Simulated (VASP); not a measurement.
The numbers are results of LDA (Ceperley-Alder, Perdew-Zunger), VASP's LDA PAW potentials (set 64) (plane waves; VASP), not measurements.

A VASP calculation is set up with these files.

KPOINTS:
```
Automatic mesh
0
Gamma
11 11 11
0 0 0
```

INCAR:
```
# general
SYSTEM  = NaF
PREC    = Accurate
ENCUT   = 620
LREAL   = F
LASPH   = T

# electronic loop
EDIFF   = 1E-6
NELM    = 100
ALGO    = Normal

# smearing
ISMEAR  = 0
SIGMA   = 0.05

# ions
IBRION  = 2
NSW     = 40
ISIF    = 3
EDIFFG  = -0.02
PSTRESS = 450

# output
LWAVE   = F
LCHARG  = F
```

**POSCAR**
```
NaF
1.0
  0.0000000000   2.0162665439   2.0162665439
  2.0162665439   0.0000000000   2.0162665439
  2.0162665439   2.0162665439   0.0000000000
Na F
1 1
Cart
  0.0000000000   0.0000000000   0.0000000000
  2.0162665439   2.0162665439   2.0162665439
```

POTCAR, in this order: Na_pv F (LDA.64 set). Program: vasp_std.

Output of the run:

### OUTCAR
```
 ion  position               nearest neighbor table
   1  0.000  0.000  0.000-   2 2.02   2 2.02   2 2.02   2 2.02   2 2.02   2 2.02
   2  0.500  0.500  0.500-   1 2.02   1 2.02   1 2.02   1 2.02   1 2.02   1 2.02
  LATTYP: Found a face centered cubic cell.
 ALAT       =     4.0325330878
 Subroutine PRICEL returns:
 Original cell was already a primitive cell.
 Subroutine GETGRP returns: Found 48 space group operations
The static configuration has the point symmetry O_h .
The dynamic configuration has the point symmetry O_h .
 Subroutine INISYM returns: Found 48 space group operations
 Subroutine IBZKPT returns following result:
 Found     56 irreducible k-points:

 Following reciprocal coordinates:
            Coordinates               Weight
  0.000000  0.000000  0.000000      1.000000
  0.090909  0.000000  0.000000      8.000000
  0.181818  0.000000  0.000000      8.000000
  0.272727  0.000000  0.000000      8.000000
  0.363636  0.000000  0.000000      8.000000
  0.454545  0.000000  0.000000      8.000000
  0.090909  0.090909  0.000000      6.000000
  0.181818  0.090909  0.000000     24.000000
  0.272727  0.090909  0.000000     24.000000
...
```

**OSZICAR**
```
       N       E                     dE             d eps       ncg     rms          rms(c)
DAV:   1     0.116562352453E+03    0.11656E+03   -0.93425E+03  1249   0.195E+03
DAV:   2    -0.444831336200E+01   -0.12101E+03   -0.11436E+03  1291   0.413E+02
DAV:   3    -0.957089734116E+01   -0.51226E+01   -0.51116E+01  1379   0.842E+01
DAV:   4    -0.960846705322E+01   -0.37570E-01   -0.37566E-01  1373   0.753E+00
DAV:   5    -0.960879121503E+01   -0.32416E-03   -0.32416E-03  1409   0.705E-01    0.558E+00
DAV:   6    -0.870457509792E+01    0.90422E+00   -0.30938E+00  1577   0.252E+01    0.157E+00
DAV:   7    -0.867609959733E+01    0.28476E-01   -0.46582E-02  1259   0.301E+00    0.969E-01
DAV:   8    -0.866129393150E+01    0.14806E-01   -0.12643E-02  1467   0.252E+00    0.943E-02
DAV:   9    -0.866130047359E+01   -0.65421E-05   -0.14900E-03  1667   0.777E-01    0.442E-02
DAV:  10    -0.866128807010E+01    0.12403E-04   -0.21692E-04  1425   0.209E-01    0.528E-03
DAV:  11    -0.866128791583E+01    0.15427E-06   -0.61890E-06  1361   0.349E-02
   1 F= -.40568591E+01 E0= -.40568591E+01  d E =-.405686E+01
```

### OUTCAR
```
------------------------ aborting loop because EDIFF is reached ----------------------------------------
  FORCE on cell =-STRESS in cart. coord.  units (eV):
  Direction    XX          YY          ZZ          XY          YZ          ZX
  --------------------------------------------------------------------------------------
  Total        4.6115494      4.6115494      4.6115494      0.0000000      0.0000000      0.0000000
  in kB      450.6959181    450.6959181    450.6959181      0.0000000      0.0000000      0.0000000
  external PRESSURE =       0.6959181 kB  Pullay stress =     450.0000000 kB
  volume of cell :       16.39
      direct lattice vectors                 reciprocal lattice vectors
     0.000000000  2.016266544  2.016266544    -0.247983086  0.247983086  0.247983086
     2.016266544  0.000000000  2.016266544     0.247983086 -0.247983086  0.247983086
     2.016266544  2.016266544  0.000000000     0.247983086  0.247983086 -0.247983086
  FREE ENERGIE OF THE ION-ELECTRON SYSTEM (eV)
  ---------------------------------------------------
  free  energy   TOTEN  =        -8.6612879158 eV

  energy  without entropy=       -8.6612879158  energy(sigma->0) =       -8.66128792
  enthalpy is  TOTEN    =        -4.0568591475 eV   P V=        4.6044287684

 reached required accuracy - stopping structural energy minimisation
```
(Selected blocks of OUTCAR.)

The compound is NaF in the rock salt structure. It was relaxed first under an external pressure of 45 GPa. At such a pressure real NaF takes the CsCl-type structure, so the rock salt cell here isn't the stable phase.
